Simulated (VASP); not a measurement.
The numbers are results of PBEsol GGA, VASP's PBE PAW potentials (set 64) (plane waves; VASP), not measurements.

The input files of a VASP run:

**POSCAR**
```
GaS
1
    3.5629711569     0.0000000000    -0.0000000000
   -1.7814855785     3.0856234140     0.0000000000
   -0.0000000000     0.0000000000    15.7051073595
Ga S
4 4
Direct
  0.3333330000   0.6666670000   0.1725349470
  0.6666670000   0.3333330000   0.6725349470
  0.6666670000   0.3333330000   0.8274650530
  0.3333330000   0.6666670000   0.3274650530
  0.3333330000   0.6666670000   0.6033420190
  0.6666670000   0.3333330000   0.1033420190
  0.6666670000   0.3333330000   0.3966579810
  0.3333330000   0.6666670000   0.8966579810
```

**INCAR**
```
# general
SYSTEM   = GaS
PREC     = Accurate
ENCUT    = 400
LREAL    = .FALSE.
LASPH    = .TRUE.   # aspherical one-centre terms

# electronic loop
EDIFF    = 1E-8   # SCF stop (eV)
NELM     = 100   # most electronic steps
ALGO     = Normal   # blocked Davidson
LMAXMIX  = 4   # l cut-off of mixed one-centre charges

# smearing
ISMEAR   = 0   # Gaussian
SIGMA    = 0.01

# functional
GGA      = PS

# ions
IBRION   = 8   # DFPT with symmetry
NSW      = 1   # most ionic steps

# output
LWAVE    = .FALSE.
LCHARG   = .FALSE.

# other
LEPSILON = .TRUE.
```

KPOINTS:
```
Automatic mesh
0
Gamma
8 8 2
0 0 0
```

POTCAR, in this order: Ga_d S (PBE.64 set). Program: vasp_std.

The run wrote:

### OUTCAR
```


 HEAD OF MICROSCOPIC STATIC DIELECTRIC TENSOR (INDEPENDENT PARTICLE, excluding Hartree and local field effects)
 ------------------------------------------------------
           7.698260    -0.000000     0.000000
          -0.000000     7.698260     0.000000
           0.000000     0.000000     7.359005
 ------------------------------------------------------

 MACROSCOPIC STATIC DIELECTRIC TENSOR (including local field effects in DFT)
 ------------------------------------------------------
           7.093932    -0.000000     0.000000
          -0.000000     7.093931     0.000000
          -0.000000     0.000000     5.218144
 ------------------------------------------------------

 PIEZOELECTRIC TENSOR (including local field effects)  for field in x, y, z        (e  Angst)
          XX          YY          ZZ          XY          YZ          ZX
  --------------------------------------------------------------------------------
  x     0.00000     0.00000     0.00000     0.00000     0.00000     0.00000
  y     0.00000     0.00000     0.00000     0.00000     0.00000     0.00000
  z     0.00000     0.00000     0.00000     0.00000     0.00000     0.00000

 PIEZOELECTRIC TENSOR (including local field effects)  for field in x, y, z        (C/m^2)
          XX          YY          ZZ          XY          YZ          ZX
  --------------------------------------------------------------------------------
  x     0.00000     0.00000     0.00000     0.00000     0.00000     0.00000
  y     0.00000     0.00000     0.00000     0.00000     0.00000     0.00000
  z     0.00000     0.00000     0.00000     0.00000     0.00000     0.00000

 BORN EFFECTIVE CHARGES (including local field effects) (in |e|, cummulative output)
 ---------------------------------------------------------------------------------
 ion    1
    1     2.25324    -0.00000    -0.00000
    2    -0.00000     2.25324    -0.00000
    3    -0.00000     0.00000     0.92573
 ion    2
    1     2.25324    -0.00000     0.00000
    2    -0.00000     2.25324    -0.00000
    3     0.00000     0.00000     0.92573
 ion    3
    1     2.25324    -0.00000    -0.00000
    2    -0.00000     2.25324     0.00000
    3    -0.00000     0.00000     0.92573
 ion    4
    1     2.25324    -0.00000     0.00000
    2    -0.00000     2.25324    -0.00000
    3     0.00000    -0.00000     0.92573
 ion    5
    1    -2.25324     0.00000     0.00000
    2     0.00000    -2.25324     0.00000
    3    -0.00000     0.00000    -0.92573
 ion    6
    1    -2.25324     0.00000    -0.00000
    2     0.00000    -2.25324     0.00000
    3     0.00000    -0.00000    -0.92573
 ion    7
    1    -2.25324     0.00000     0.00000
    2     0.00000    -2.25324     0.00000
    3    -0.00000     0.00000    -0.92573
 ion    8
    1    -2.25324     0.00000    -0.00000
    2     0.00000    -2.25324     0.00000
    3     0.00000    -0.00000    -0.92573

   1 f  =   10.814714 THz    67.950849 2PiTHz  360.740014 cm-1    44.726041 meV

   2 f  =   10.810599 THz    67.924997 2PiTHz  360.602767 cm-1    44.709025 meV

   3 f  =   10.068291 THz    63.260941 2PiTHz  335.842052 cm-1    41.639089 meV

   4 f  =    9.610308 THz    60.383345 2PiTHz  320.565364 cm-1    39.745022 meV

   5 f  =    8.697200 THz    54.646120 2PiTHz  290.107371 cm-1    35.968714 meV

   6 f  =    8.697200 THz    54.646118 2PiTHz  290.107359 cm-1    35.968712 meV

   7 f  =    8.687943 THz    54.587956 2PiTHz  289.798587 cm-1    35.930429 meV

   8 f  =    8.687943 THz    54.587954 2PiTHz  289.798576 cm-1    35.930428 meV

   9 f  =    8.560202 THz    53.785335 2PiTHz  285.537602 cm-1    35.402135 meV

  10 f  =    8.560202 THz    53.785333 2PiTHz  285.537591 cm-1    35.402133 meV

  11 f  =    8.544913 THz    53.689270 2PiTHz  285.027607 cm-1    35.338903 meV

  12 f  =    8.544912 THz    53.689268 2PiTHz  285.027595 cm-1    35.338902 meV

  13 f  =    5.456292 THz    34.282894 2PiTHz  182.002312 cm-1    22.565401 meV

  14 f  =    5.363532 THz    33.700066 2PiTHz  178.908174 cm-1    22.181777 meV

  15 f  =    2.096609 THz    13.173380 2PiTHz   69.935333 cm-1     8.670872 meV

  16 f  =    2.096608 THz    13.173379 2PiTHz   69.935330 cm-1     8.670872 meV

  17 f  =    2.048022 THz    12.868103 2PiTHz   68.314668 cm-1     8.469936 meV

  18 f  =    2.048022 THz    12.868103 2PiTHz   68.314666 cm-1     8.469935 meV

  19 f  =    1.008464 THz     6.336363 2PiTHz   33.638723 cm-1     4.170668 meV

  20 f  =    0.537406 THz     3.376622 2PiTHz   17.925935 cm-1     2.222532 meV

  21 f  =    0.537406 THz     3.376621 2PiTHz   17.925934 cm-1     2.222532 meV

  22 f/i=    0.001213 THz     0.007620 2PiTHz    0.040452 cm-1     0.005015 meV

  23 f/i=    0.001213 THz     0.007620 2PiTHz    0.040452 cm-1     0.005015 meV
...
```
(Selected blocks of OUTCAR.)

The dielectric response may not be converged in the k-mesh; for small gaps it tends to come out too large. Without a dispersion term in the relaxation, distances and binding between the weakly bound layers, chains or molecules are unreliable, and so is what depends on them.

The structure was generated: GaS was put into the beta-GaS type (P6_3/mmc), which need not be its known phase. It was relaxed first.
